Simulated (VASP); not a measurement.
Level of theory: PBEsol GGA, VASP's PBE PAW potentials (set 64) (plane waves; VASP 6.6.1).

VASP ran on this input.

KPOINTS:
```
Automatic mesh
0
Gamma
9 9 5
0 0 0
```

### POSCAR
```
BN
1
    2.5423464809     0.0000000000     0.0000000000
   -1.2711732405     2.2017362105     0.0000000000
    0.0000000000     0.0000000000     4.2053300603
B N
2 2
Direct
  0.6666670000   0.3333330000   0.0003383763
  0.3333330000   0.6666670000   0.5003383763
  0.6666670000   0.3333330000   0.3746616237
  0.3333330000   0.6666670000   0.8746616237
```

### INCAR
```
SYSTEM = BN
PREC = Accurate; ENCUT = 650; LREAL = .FALSE.
LASPH = .TRUE.
EDIFF = 1E-7; NELM = 100; ALGO = Normal
ISMEAR = 0; SIGMA = 0.05
GGA = PS
IBRION = 6; NSW = 1; ISIF = 3
POTIM = 0.015; NFREE = 2
LWAVE = .FALSE.; LCHARG = .FALSE.
```

POTCAR, in this order: B N (PBE.64 set). Program: vasp_std.

The run wrote:

OUTCAR:
```


   1 f  =   33.497472 THz   210.470821 2PiTHz 1117.355381 cm-1   138.534349 meV

   2 f  =   31.778070 THz   199.667502 2PiTHz 1060.002316 cm-1   131.423478 meV

   3 f  =   31.778064 THz   199.667464 2PiTHz 1060.002111 cm-1   131.423453 meV

   4 f  =   30.878784 THz   194.017122 2PiTHz 1030.005365 cm-1   127.704332 meV

   5 f  =   29.099554 THz   182.837889 2PiTHz  970.656636 cm-1   120.346031 meV

   6 f  =   28.905191 THz   181.616673 2PiTHz  964.173395 cm-1   119.542212 meV

   7 f  =   28.905186 THz   181.616637 2PiTHz  964.173208 cm-1   119.542188 meV

   8 f  =   14.042869 THz    88.233950 2PiTHz  468.419697 cm-1    58.076614 meV

   9 f  =   14.042867 THz    88.233932 2PiTHz  468.419606 cm-1    58.076603 meV

  10 f/i=    0.002663 THz     0.016730 2PiTHz    0.088818 cm-1     0.011012 meV

  11 f/i=    0.002663 THz     0.016730 2PiTHz    0.088818 cm-1     0.011012 meV

  12 f/i=    0.003618 THz     0.022735 2PiTHz    0.120699 cm-1     0.014965 meV

 ELASTIC MODULI CONTR FROM IONIC RELAXATION (kBar)
 Direction    XX          YY          ZZ          XY          YZ          ZX
 --------------------------------------------------------------------------------
 XX        -155.3796    122.4524     11.7293      0.0000     -0.0000     -0.0000
 YY         122.4524   -155.3794     11.7293      0.0000      0.0000      0.0000
 ZZ          11.7293     11.7293     -8.3564     -0.0000     -0.0000      0.0000
 XY           0.0000      0.0000     -0.0000   -138.9159      0.0000     -0.0000
 YZ           0.0000     -0.0000     -0.0000      0.0000    -48.6934      0.0000
 ZX          -0.0000      0.0000      0.0000     -0.0000      0.0000    -48.6934
 --------------------------------------------------------------------------------

 TOTAL ELASTIC MODULI (kBar)
 Direction    XX          YY          ZZ          XY          YZ          ZX
 --------------------------------------------------------------------------------
 XX        9511.8550   1409.8077    624.0510     -0.0000     -0.0000     -0.0000
 YY        1409.8077   9511.8476    624.0508     -0.0000      0.0000      0.0000
 ZZ         624.0510    624.0508  10535.5033     -0.0000     -0.0000      0.0000
 XY          -0.0000     -0.0000     -0.0000   4051.0218      0.0000     -0.0000
 YZ           0.0000     -0.0000     -0.0000      0.0000   3330.4190     -0.0000
 ZX          -0.0000      0.0000      0.0000     -0.0000     -0.0000   3330.4203
 --------------------------------------------------------------------------------
```
(Selected blocks of OUTCAR.)

The structure comes from a measured BN entry (P6_3mc) of the Crystallography Open Database, whose conditions weren't checked. It was relaxed first.
